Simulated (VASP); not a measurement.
Here is the system:

```
CELL_PARAMETERS angstrom
      4.56039     0.00000     0.00000
      0.00000     4.56039     0.00000
      0.00000     0.00000     3.08038
ATOMIC_POSITIONS crystal
  V  0.00000 0.00000 0.00000
  V  0.50000 0.50000 0.50000
  O  0.29964 0.29964 0.00000
  O  0.70036 0.70036 0.00000
  O  0.20036 0.79964 0.50000
  O  0.79964 0.20036 0.50000
```

The numbers are results of PBE GGA, VASP's PBE PAW potentials (set 64) (plane waves; VASP 6.6.1), not measurements. Numerical set-up: 400 eV cut-off, 5×5×7 Γ-centred mesh, Fermi-Dirac smearing of 0.10 eV, potentials V_sv O.

The run has a spin-polarised start. It ends ferromagnetic. Other spin orders were not tried in this run.

Task: Give the spin-up energies of bands 17 and 19 to 31 at the high-symmetry points, in eV from the Fermi level.

Result: 
```csv
band,Γ,X,M,Z,R,A
17,-4.88,-4.46,-3.77,-4.83,-4.63,-4.69
19,-3.60,-4.21,-3.25,-3.86,-3.58,-3.80
20,-3.45,-4.21,-3.25,-3.86,-3.58,-3.80
21,-1.85,-3.13,-2.62,-3.60,-3.15,-2.51
22,-1.43,-3.13,-2.62,-3.60,-3.15,-2.51
23,-1.43,-1.66,-2.24,-2.48,-1.96,-1.62
24,-0.93,-1.66,-2.24,-2.48,-1.96,-1.62
25,-0.74,-0.14,-0.69,0.03,-0.52,0.05
26,-0.47,-0.14,-0.69,0.03,-0.52,0.05
27,-0.30,0.40,-0.25,0.69,0.04,0.39
28,-0.28,0.40,-0.25,0.69,0.04,0.39
29,-0.28,0.91,1.29,1.15,1.38,0.58
30,1.72,0.91,1.29,1.15,1.38,0.58
31,1.82,3.36,3.07,2.85,1.96,2.83
```

Task: Give the spin-down energies of bands 17 and 19 to 31 at the high-symmetry points, in eV from the Fermi level.

Result: 
| band | Γ | X | M | Z | R | A |
|---|---|---|---|---|---|---|
| 17 | -4.72 | -4.33 | -3.86 | -4.66 | -4.62 | -4.51 |
| 19 | -3.66 | -4.13 | -3.09 | -3.78 | -3.61 | -3.72 |
| 20 | -3.51 | -4.13 | -3.09 | -3.78 | -3.61 | -3.72 |
| 21 | -1.95 | -3.04 | -2.69 | -3.54 | -3.02 | -2.45 |
| 22 | -1.57 | -3.04 | -2.69 | -3.54 | -3.02 | -2.45 |
| 23 | -1.57 | -1.81 | -2.32 | -2.52 | -2.12 | -1.73 |
| 24 | -1.12 | -1.81 | -2.32 | -2.52 | -2.12 | -1.73 |
| 25 | 0.74 | 1.25 | 0.72 | 1.57 | 0.59 | 1.25 |
| 26 | 0.82 | 1.25 | 0.72 | 1.57 | 0.59 | 1.25 |
| 27 | 0.86 | 1.49 | 0.92 | 1.58 | 1.61 | 1.61 |
| 28 | 0.89 | 1.49 | 0.92 | 1.58 | 1.61 | 1.61 |
| 29 | 0.89 | 1.84 | 2.09 | 2.04 | 2.22 | 1.63 |
| 30 | 2.50 | 1.84 | 2.09 | 2.04 | 2.22 | 1.63 |
| 31 | 2.74 | 3.78 | 3.79 | 3.35 | 2.64 | 3.34 |

It has no gap at this level: it comes out as a metal or semimetal.

The structure comes from a computed database's VO2 entry; how it stands against other phases isn't given here. The cell is of the rutile type and was not relaxed at this level; its c axis is clearly longer than that of real rutile VO2, which shifts the bands.
